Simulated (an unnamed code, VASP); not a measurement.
# Cross-check of SrO between VASP and the unnamed code, part 2 of 3

Wanted: the spread between two codes on one cell, functional and k mesh. The cell is taken from a series of runs on this material, whose earlier steps may have relaxed, scaled, displaced or heated it; both programs get it as it stands.

VASP 6.6.1 and the unnamed code.

So far: The structure; the unnamed code: zone-centre phonons, PBEsol.

**3. VASP: zone-centre phonons, PBEsol**

Level of this step: PBEsol; plane waves and PAW (O, Sr_sv) (VASP).

The same cell, functional and mesh now go to VASP, with its own data sets.

Lines of VASP's logs that name or quote its potential files are left out.

INCAR reads:

```
SYSTEM = SrO
PREC = Accurate
ENCUT = 600
EDIFF = 1E-08
NELM = 120
ISMEAR = 0
SIGMA = 0.01
LREAL = .FALSE.
ALGO = Normal
GGA = PS
NBANDS = 22
LORBIT = 11
LWAVE = .FALSE.
LCHARG = .FALSE.
ISIF = 2
IBRION = 8
LEPSILON = .TRUE.
LASPH = .TRUE.
GGA_COMPAT = .FALSE.
EFERMI = MIDGAP
NELMDL = -8
KPAR = 2
```

POSCAR reads:

```
SrO
1.0
    2.4997212407      2.4997212407      0.0000000000
   -2.4997212407      2.4997212407      0.0000000000
    0.0000000000      0.0000000000     28.9599713600
O Sr
2 2
Direct
    0.5000000000      0.5000000000      0.2288282872
    0.0000000000      0.0000000000      0.3091556702
    0.0000000000      0.0000000000      0.2250481790
    0.5000000000      0.5000000000      0.3129357785
```

KPOINTS reads:

```
Automatic mesh
0
Gamma
8 8 1
0 0 0
```

Potentials, in the order of the species: O and Sr_sv (PBE family, release 64).

On the command line:

```
$ mpirun -np 2 vasp_std
```

Log:

```text
[banner, memory and clock lines left out]
running    2 mpi-ranks, on    1 nodes
 distrk:  each k-point on    1 cores,    2 groups
 distr:  one band on    1 cores,    1 groups

 POSCAR found type information on POSCAR O Sr
 POSCAR found :  2 types and       4 ions
|                                                                             |
|               ----> ADVICE to this user running VASP <----                  |
|                                                                             |
|     You enforced a specific xc type in the INCAR file but a different       |
|     [... a line on the potential file left out ...]
|     I HOPE YOU KNOW WHAT YOU ARE DOING!                                     |
|                                                                             |

 LDA part: xc-table for (Slater+PW92), standard interpolation
 POSCAR, INCAR and KPOINTS ok, starting setup
 FFT: planning ... GRIDC
 FFT: planning ... GRID_SOFT
 FFT: planning ... GRID
 WAVECAR not read
 entering main loop
       N       E                     dE             d eps       ncg     rms          rms(c)
DAV:   1     0.302360268410E+03    0.30236E+03   -0.14411E+04   788   0.122E+03
DAV:   2     0.183529335857E+02   -0.28401E+03   -0.26366E+03   928   0.282E+02
DAV:   3    -0.292760377967E+02   -0.47629E+02   -0.47113E+02  1066   0.107E+02
DAV:   4    -0.311414515996E+02   -0.18654E+01   -0.18601E+01   832   0.234E+01
DAV:   5    -0.312549777065E+02   -0.11353E+00   -0.11351E+00  1090   0.440E+00
DAV:   6    -0.312559522205E+02   -0.97451E-03   -0.97450E-03   850   0.570E-01
DAV:   7    -0.312559920157E+02   -0.39795E-04   -0.39795E-04  1010   0.793E-02
DAV:   8    -0.312559924257E+02   -0.41000E-06   -0.40989E-06   914   0.118E-02    0.278E+01
DAV:   9    -0.256975658205E+02    0.55584E+01   -0.25823E+01   750   0.282E+01    0.327E+01
DAV:  10    -0.257915945256E+02   -0.94029E-01   -0.20693E+00   930   0.722E+00    0.291E+01
DAV:  11    -0.256918613826E+02    0.99733E-01   -0.66004E+00   794   0.149E+01    0.137E+01
DAV:  12    -0.246181069974E+02    0.10738E+01   -0.18462E+00   810   0.848E+00    0.657E+00
DAV:  13    -0.246189516893E+02   -0.84469E-03   -0.16223E-01   824   0.195E+00    0.560E+00
DAV:  14    -0.245295804722E+02    0.89371E-01   -0.42449E-02  1046   0.124E+00    0.289E+00
[...]
DAV:  28    -0.244514404928E+02   -0.73014E-05   -0.33850E-07   858   0.291E-03    0.192E-03
DAV:  29    -0.244514419502E+02   -0.14574E-05   -0.47212E-08   832   0.109E-03    0.193E-03
DAV:  30    -0.244514425309E+02   -0.58066E-06   -0.34935E-08   600   0.106E-03    0.107E-03
DAV:  31    -0.244514426676E+02   -0.13677E-06   -0.70734E-09   508   0.523E-04    0.501E-04
DAV:  32    -0.244514427032E+02   -0.35552E-07   -0.18692E-09   552   0.332E-04    0.412E-04
DAV:  33    -0.244514427631E+02   -0.59867E-07   -0.49799E-09   474   0.394E-04    0.128E-04
DAV:  34    -0.244514427917E+02   -0.28685E-07   -0.12123E-09   494   0.265E-04    0.117E-04
DAV:  35    -0.244514427966E+02   -0.48285E-08    0.31690E-10   474   0.126E-04
   1 F= -.24451443E+02 E0= -.24451443E+02  d E =0.000000E+00
 Linear response reoptimize wavefunctions to high precision
DAV:   1    -0.244514427967E+02   -0.13824E-09    0.79032E-10   540   0.934E-05
DAV:   2    -0.244514427968E+02   -0.50932E-10    0.10018E-09   528   0.584E-05
DAV:   3    -0.244514427967E+02    0.70941E-10    0.10894E-09   492   0.511E-05
 Linear response G [H, r] |phi>, progress :
  Direction:   1
       N       E                     dE             d eps       ncg     rms
RMM:   1    -0.118414148975E+03   -0.11841E+03    0.88696E+02  1379   0.135E+02
[...]
RMM:  23    -0.220396071310E+00   -0.14651E-05    0.40369E-05  1191   0.134E-04    0.148E-05
RMM:  24    -0.220395746428E+00    0.32488E-06    0.54352E-05  1128   0.102E-04    0.101E-05
RMM:  25    -0.220395464431E+00    0.28200E-06    0.44803E-05  1003   0.827E-05    0.777E-06
 change of polarisation eV/A/(eV/A) component  3 :    -0.000     0.000     0.407
 dielectric tensor                  component  3 :    -0.000     0.000     1.203
 Linear response DOF=           4
 Linear response progress:
  Degree of freedom:   1/  4
       N       E                     dE             d eps       ncg     rms          rms(c)
RMM:   1    -0.370096557939E+00   -0.37010E+00    0.20568E-01  1807   0.310E+00
RMM:   2    -0.359434252450E+00    0.10662E-01   -0.27048E-02  1571   0.558E-01    0.411E-01
RMM:   3    -0.360852980415E+00   -0.14187E-02   -0.50379E-03  1617   0.188E-01    0.242E-01
RMM:   4    -0.362374590774E+00   -0.15216E-02   -0.84740E-04  1595   0.140E-01    0.189E-02
RMM:   5    -0.362313653143E+00    0.60938E-04   -0.29443E-04  1912   0.407E-02    0.202E-02
RMM:   6    -0.362317498755E+00   -0.38456E-05   -0.23401E-05  2160   0.137E-02    0.192E-02
RMM:   7    -0.362244505749E+00    0.72993E-04   -0.75783E-06  1709   0.105E-02    0.104E-02
RMM:   8    -0.362274034436E+00   -0.29529E-04   -0.47429E-06  1864   0.683E-03    0.556E-03
RMM:   9    -0.362283774919E+00   -0.97405E-05   -0.81883E-06  1974   0.329E-03    0.172E-03
RMM:  10    -0.362288732309E+00   -0.49574E-05    0.16239E-06  2252   0.151E-03    0.585E-04
RMM:  11    -0.362287004766E+00    0.17275E-05    0.21262E-06  2255   0.535E-04    0.192E-04
[...]
RMM:   7    -0.381192262589E+00    0.94940E-04    0.12239E-05  1518   0.141E-02    0.578E-03
RMM:   8    -0.381182454800E+00    0.98078E-05   -0.15401E-05  1582   0.751E-03    0.295E-03
RMM:   9    -0.381163893421E+00    0.18561E-04    0.27311E-05  1578   0.474E-03    0.147E-03
RMM:  10    -0.381160410533E+00    0.34829E-05    0.20990E-05  1613   0.255E-03    0.839E-04
RMM:  11    -0.381157923503E+00    0.24870E-05    0.15933E-05  1511   0.199E-03    0.436E-04
RMM:  12    -0.381157869109E+00    0.54394E-07    0.84411E-06  1695   0.959E-04    0.244E-04
RMM:  13    -0.381155943530E+00    0.19256E-05    0.62931E-06  1474   0.823E-04    0.164E-04
RMM:  14    -0.381155661499E+00    0.28203E-06    0.39938E-06  1598   0.475E-04    0.120E-04
RMM:  15    -0.381155763722E+00   -0.10222E-06    0.27511E-06  1638   0.244E-04    0.734E-05
RMM:  16    -0.381155890612E+00   -0.12689E-06    0.12385E-06  1489   0.260E-04    0.516E-05
RMM:  17    -0.381156039383E+00   -0.14877E-06    0.12463E-06  1629   0.120E-04    0.298E-05
RMM:  18    -0.381155904153E+00    0.13523E-06    0.32157E-07  1430   0.996E-05    0.157E-05
RMM:  19    -0.381155866368E+00    0.37785E-07    0.43276E-07  1489   0.646E-05    0.772E-06
RMM:  20    -0.381155841273E+00    0.25095E-07    0.16178E-07  1391   0.711E-05    0.105E-05
RMM:  21    -0.381155857879E+00   -0.16606E-07    0.35235E-07  1370   0.434E-05    0.469E-06
RMM:  22    -0.381155864945E+00   -0.70652E-08   -0.88858E-08  1415   0.260E-05    0.318E-06
 first order change of Fermi-energy   0.62532E+00
 force on displaced ion       1 direction 3 :  -0.000  -0.000  -6.961
 Born effective charge ion    1 direction 3 :   0.000   0.000  -0.613
 Linear response progress:
  Degree of freedom:   3/  4
       N       E                     dE             d eps       ncg     rms          rms(c)
RMM:   1    -0.276948330470E+00   -0.27695E+00    0.48876E-01  1579   0.354E+00
RMM:   2    -0.276879326795E+00    0.69004E-04   -0.52287E-02  1872   0.890E-01    0.363E-01
RMM:   3    -0.277509831362E+00   -0.63050E-03   -0.37282E-03  1728   0.278E-01    0.243E-01
RMM:   4    -0.277471368506E+00    0.38463E-04   -0.84233E-04  1685   0.163E-01    0.404E-02
RMM:   5    -0.277701354095E+00   -0.22999E-03   -0.13266E-04  2043   0.516E-02    0.174E-02
RMM:   6    -0.277770338532E+00   -0.68984E-04   -0.26790E-05  2256   0.188E-02    0.603E-03
RMM:   7    -0.277730146635E+00    0.40192E-04   -0.19099E-06  2142   0.709E-03    0.240E-03
RMM:   8    -0.277733642348E+00   -0.34957E-05    0.51157E-06  2269   0.345E-03    0.466E-04
RMM:   9    -0.277731633269E+00    0.20091E-05    0.47195E-06  2418   0.162E-03    0.448E-04
RMM:  10    -0.277730488011E+00    0.11453E-05    0.48035E-06  2344   0.810E-04    0.137E-04
RMM:  11    -0.277729772581E+00    0.71543E-06    0.10789E-06  2431   0.523E-04    0.120E-04
RMM:  12    -0.277729331909E+00    0.44067E-06    0.17347E-06  2228   0.339E-04    0.745E-05
RMM:  13    -0.277728446824E+00    0.88509E-06    0.64092E-07  2074   0.269E-04    0.833E-05
RMM:  14    -0.277729197469E+00   -0.75065E-06    0.73631E-07  2097   0.206E-04    0.105E-04
RMM:  15    -0.277729234676E+00   -0.37207E-07    0.38336E-07  2327   0.143E-04    0.142E-04
RMM:  16    -0.277729314394E+00   -0.79718E-07    0.26968E-07  2220   0.109E-04    0.178E-04
RMM:  17    -0.277729178064E+00    0.13633E-06    0.22318E-07  1992   0.911E-05    0.159E-04
RMM:  18    -0.277728995589E+00    0.18247E-06    0.19085E-07  1934   0.780E-05    0.120E-04
RMM:  19    -0.277728923992E+00    0.71598E-07    0.13017E-07  1961   0.624E-05    0.113E-04
RMM:  20    -0.277728853720E+00    0.70271E-07    0.10224E-07  1914   0.530E-05    0.102E-04
RMM:  21    -0.277728768224E+00    0.85496E-07    0.57717E-08  1869   0.472E-05    0.874E-05
RMM:  22    -0.277728763334E+00    0.48901E-08    0.45963E-08  1755   0.382E-05    0.901E-05
 first order change of Fermi-energy   0.12509E-03
 force on displaced ion       3 direction 1 :  -4.380   0.000  -0.002
 Born effective charge ion    3 direction 1 :   2.521   0.000   0.000
 Linear response progress:
  Degree of freedom:   4/  4
       N       E                     dE             d eps       ncg     rms          rms(c)
RMM:   1    -0.365620512557E+00   -0.36562E+00    0.47444E-01  1075   0.345E+00
RMM:   2    -0.367541108890E+00   -0.19206E-02   -0.63202E-02  1292   0.885E-01    0.414E-01
RMM:   3    -0.368125548583E+00   -0.58444E-03   -0.36013E-03  1280   0.274E-01    0.276E-01
RMM:   4    -0.368388732737E+00   -0.26318E-03   -0.97456E-04  1344   0.163E-01    0.584E-02
RMM:   5    -0.368496633823E+00   -0.10790E-03   -0.16191E-04  1455   0.666E-02    0.371E-02
RMM:   6    -0.368590646783E+00   -0.94013E-04   -0.33376E-05  1565   0.304E-02    0.159E-02
RMM:   7    -0.368619954523E+00   -0.29308E-04   -0.18137E-05  1540   0.131E-02    0.639E-03
RMM:   8    -0.368578483921E+00    0.41471E-04   -0.36184E-06  1514   0.743E-03    0.561E-03
RMM:   9    -0.368569190102E+00    0.92938E-05   -0.19834E-05  1488   0.570E-03    0.121E-03
RMM:  10    -0.368568084720E+00    0.11054E-05    0.12812E-05  1637   0.292E-03    0.986E-04
RMM:  11    -0.368562999812E+00    0.50849E-05   -0.26299E-06  1413   0.250E-03    0.160E-03
RMM:  12    -0.368557450628E+00    0.55492E-05   -0.59762E-06  1543   0.175E-03    0.420E-04
RMM:  13    -0.368553014325E+00    0.44363E-05    0.33604E-06  1471   0.124E-03    0.287E-04
RMM:  14    -0.368552597688E+00    0.41664E-06    0.19743E-06  1618   0.703E-04    0.292E-04
[...]
RMM:  18    -0.368549918707E+00    0.17104E-06   -0.44275E-08  1609   0.119E-04    0.357E-05
RMM:  19    -0.368549913394E+00    0.53130E-08    0.14809E-07  1609   0.693E-05    0.190E-05
RMM:  20    -0.368549908982E+00    0.44125E-08    0.41684E-07  1429   0.699E-05    0.100E-05
RMM:  21    -0.368549894082E+00    0.14900E-07   -0.33171E-07  1422   0.595E-05    0.109E-05
RMM:  22    -0.368549896339E+00   -0.22571E-08    0.35609E-07  1437   0.349E-05    0.492E-06
RMM:  23    -0.368549876647E+00    0.19692E-07   -0.13352E-07  1329   0.394E-05    0.313E-06
RMM:  24    -0.368549867020E+00    0.96272E-08    0.22966E-07  1343   0.265E-05    0.300E-06
RMM:  25    -0.368549861784E+00    0.52359E-08   -0.32683E-08  1406   0.183E-05    0.239E-06
 first order change of Fermi-energy  -0.91607E+00
 force on displaced ion       3 direction 3 :  -0.000  -0.000  -9.517
 Born effective charge ion    3 direction 3 :   0.000   0.000   0.613
 Born effective charges drift removed
 Linear response finished
```

(Continued in part 3 of 3.)

[Lines on the potential files, build, host, timing and source positions are cut from VASP's logs without a mark.]

[Logs are printed without paths, hosts, clocks, repeated set-up lines and the standing remarks that a program may print on its own settings, such as how far it seeks lower states.]

[Hosts, paths, dates, database ids (printed as entryN), source tags and the programs' standing remarks are cut or masked in the printed files.]

[VASP runs that did not converge can be left out without a line of their own.]
